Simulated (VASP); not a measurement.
VASP runs on FeO (space group Fm-3m) share one base input (PBE GGA, plane waves, VASP's PBE PAW potentials (set 64)) and change the settings named in each case.

INCAR:
```
SYSTEM = FeO
PREC = Accurate
ENCUT = 400
EDIFF = 1E-6
NELM = 100
ALGO = Normal
LREAL = .FALSE.
LASPH = .TRUE.
ISMEAR = -1
SIGMA = 0.1
GGA = PE
LMAXMIX = 4
LWAVE = .FALSE.
LCHARG = .FALSE.
ISIF = 2
ISPIN = 2
LORBIT = 11
```

**POSCAR**
```
FeO
3.0139930
  0.0000000000   0.7071068181   0.7071068181
  0.7071068181   0.0000000000   0.7071068181
  0.7071068181   0.7071068181   0.0000000000
Fe O
1 1
direct
  0.0000000000   0.0000000000   0.0000000000
  0.5000000000   0.5000000000   0.5000000000
```

File KPOINTS:
```
Automatic mesh
0
Gamma
18 18 18
0 0 0
```

POTCAR, in this order: Fe O (PBE.64 set). Program: vasp_std. The INCAR's line for the spin-polarised start is left out here.

| change | E(σ→0) (eV/atom) | pressure (GPa) | moment (μB) | −TS (eV) |
|---|---|---|---|---|
| base run | -7.4656 | 1.14 | 3.99 | -0.0461 |
| SIGMA = 0.03, KPOINTS 13×13×13 Γ-centred mesh | -7.4665 | 1.01 | 4.00 | -0.0034 |
| KPOINTS 13×13×13 Γ-centred mesh | -7.4656 | 1.13 | 3.99 | -0.0460 |
| SIGMA = 0.3, KPOINTS 13×13×13 Γ-centred mesh | -7.4596 | 0.90 | 3.78 | -0.4930 |
| SIGMA = 0.03, KPOINTS 15×15×15 Γ-centred mesh | -7.4666 | 1.03 | 4.00 | -0.0035 |
| KPOINTS 15×15×15 Γ-centred mesh | -7.4657 | 1.15 | 3.99 | -0.0460 |
| SIGMA = 0.3, KPOINTS 15×15×15 Γ-centred mesh | -7.4597 | 0.92 | 3.78 | -0.4930 |
| SIGMA = 0.03 | -7.4663 | 1.04 | 4.00 | -0.0037 |
| SIGMA = 0.3 | -7.4597 | 0.91 | 3.78 | -0.4930 |
| SIGMA = 0.03, KPOINTS 21×21×21 Γ-centred mesh | -7.4664 | 1.04 | 4.00 | -0.0036 |
| KPOINTS 21×21×21 Γ-centred mesh | -7.4656 | 1.15 | 3.99 | -0.0461 |
| SIGMA = 0.3, KPOINTS 21×21×21 Γ-centred mesh | -7.4597 | 0.92 | 3.78 | -0.4930 |
| LDAU = .TRUE., LDAUJ = 0 0, LDAUL = 2 -1, LDAUTYPE = 2, LDAUU = 1.0 0 | -7.2045 | ___ | 4.00 | ___ |

Task: Fill in the missing entries.

Result: 
- LDAU = .TRUE., LDAUJ = 0 0, LDAUL = 2 -1, LDAUTYPE = 2, LDAUU = 1.0 0, pressure (GPa): 1.29
- LDAU = .TRUE., LDAUJ = 0 0, LDAUL = 2 -1, LDAUTYPE = 2, LDAUU = 1.0 0, −TS (eV): -0.0426

Energies of different potentials or functionals have different zeros.  The run has a spin-polarised start. With one Fe atom in the cell, the order is ferromagnetic. Other spin orders were not tried in this run. At 400 eV the pressure can carry a Pulay error.

Left out are runs that ran out of time, are held back, or changed the cell or the kind of run, fixed moments of cells without a moment, rows past the twelfth, gaps on odd meshes, pressures of charged cells and columns that move by less than the noise.

The structure comes from a computed database's FeO entry; how it stands against other phases isn't given here. The cell was not relaxed at this level.
